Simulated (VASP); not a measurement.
Output of a VASP run:

### OSZICAR
```
       N       E                     dE             d eps       ncg     rms          rms(c)
DAV:   1    -0.290178743502E+02   -0.29018E+02   -0.21816E-03   895   0.182E-01    0.380E-02
DAV:   2    -0.290190915247E+02   -0.12172E-02   -0.21625E-02  1043   0.566E-01    0.849E-02
DAV:   3    -0.290175681332E+02    0.15234E-02   -0.10340E-02  1101   0.396E-01    0.282E-03
DAV:   4    -0.290175738761E+02   -0.57430E-05   -0.59729E-05   850   0.330E-02    0.249E-03
DAV:   5    -0.290175740251E+02   -0.14894E-06   -0.16754E-06   802   0.687E-03
   1 F= -.29017574E+02 E0= -.29018027E+02  d E =0.135963E-02
```

File OUTCAR:
```
------------------------ aborting loop because EDIFF is reached ----------------------------------------
  FORCE on cell =-STRESS in cart. coord.  units (eV):
  Direction    XX          YY          ZZ          XY          YZ          ZX
  --------------------------------------------------------------------------------------
  Total       -2.6155862     -2.6155862      0.0023537      0.0000000      0.0000000      0.0000000
  in kB      -16.5512983    -16.5512983      0.0148943      0.0000000      0.0000000      0.0000000
  external PRESSURE =     -11.0292341 kB  Pullay stress =       0.0000000 kB
  volume of cell :      253.19
      direct lattice vectors                 reciprocal lattice vectors
     2.853717442  0.000000000  0.000000000     0.350420117  0.000000000  0.000000000
     0.000000000  2.853717442  0.000000000     0.000000000  0.350420117  0.000000000
     0.000000000  0.000000000 31.090349817     0.000000000  0.000000000  0.032164321
 POSITION                                       TOTAL-FORCE (eV/Angst)
 -----------------------------------------------------------------------------------
      1.42686      0.00000      8.32075         0.000000     -0.000000     -0.010687
      0.00000      1.42686     10.37739         0.000000      0.000000      0.005259
      1.42686      0.00000     12.46547         0.000000     -0.000000      0.007471
      0.00000      1.42686     14.53119        -0.000000     -0.000000      0.011703
      1.42686      0.00000     16.55916         0.000000      0.000000     -0.011703
      0.00000      1.42686     18.62488         0.000000      0.000000     -0.007471
      1.42686      0.00000     20.71296         0.000000      0.000000     -0.005259
      0.00000      1.42686     22.76960        -0.000000     -0.000000      0.010687
 -----------------------------------------------------------------------------------
    total drift:                                0.000000     -0.000000      0.000000
  FREE ENERGIE OF THE ION-ELECTRON SYSTEM (eV)
  ---------------------------------------------------
  free  energy   TOTEN  =       -29.0175740251 eV

  energy  without entropy=      -29.0189336588  energy(sigma->0) =      -29.01802724

 total charge

# of ion       s       p       d       tot
------------------------------------------
    1        0.471   0.290   0.000   0.761
    2        0.432   0.332   0.000   0.764
    3        0.434   0.328   0.000   0.762
    4        0.431   0.334   0.000   0.766
    5        0.431   0.334   0.000   0.766
    6        0.434   0.328   0.000   0.762
    7        0.432   0.332   0.000   0.764
    8        0.471   0.290   0.000   0.761
--------------------------------------------------
tot          3.537   2.568   0.000   6.105
```
(Selected blocks of OUTCAR.)

### POSCAR
```
Al(100) slab
1
    2.8537174417     0.0000000000     0.0000000000
    0.0000000000     2.8537174417     0.0000000000
    0.0000000000     0.0000000000    31.0903498174
Al
8
Direct
  0.5000000000   0.0000000000   0.2676312302
  0.0000000000   0.5000000000   0.3337818088
  0.5000000000   0.0000000000   0.4009433775
  0.0000000000   0.5000000000   0.4673857738
  0.5000000000   0.0000000000   0.5326142262
  0.0000000000   0.5000000000   0.5990566225
  0.5000000000   0.0000000000   0.6662181912
  0.0000000000   0.5000000000   0.7323687698
```

Problem. Reconstruct the remaining input files.

Solution. This is not unique; one that fits is the input of the run itself, PBE GGA, plane waves, VASP's PBE PAW potentials (set 64).

INCAR:
```
SYSTEM=Al(100) slab
PREC=Normal; ENCUT=400; LREAL=.False.
LASPH=.True.
EDIFF=1E-6; NELM=100; NELMIN=4
ALGO=Normal
ISMEAR=1; SIGMA=0.1
GGA=PE
LWAVE=.False.; LCHARG=.False.; LORBIT=11
LVHAR=.True.
DIPOL=0.5 0.5 0.5
LDIPOL=.True.; IDIPOL=3
```

### KPOINTS
```
Automatic mesh
0
gamma
  10 10 1
0 0 0
```

POTCAR, in this order: Al (PBE.64 set). Program: vasp_std. Read from the step before: WAVECAR.

The cell is a thin slab with vacuum, built from Al (fcc): (100) face.
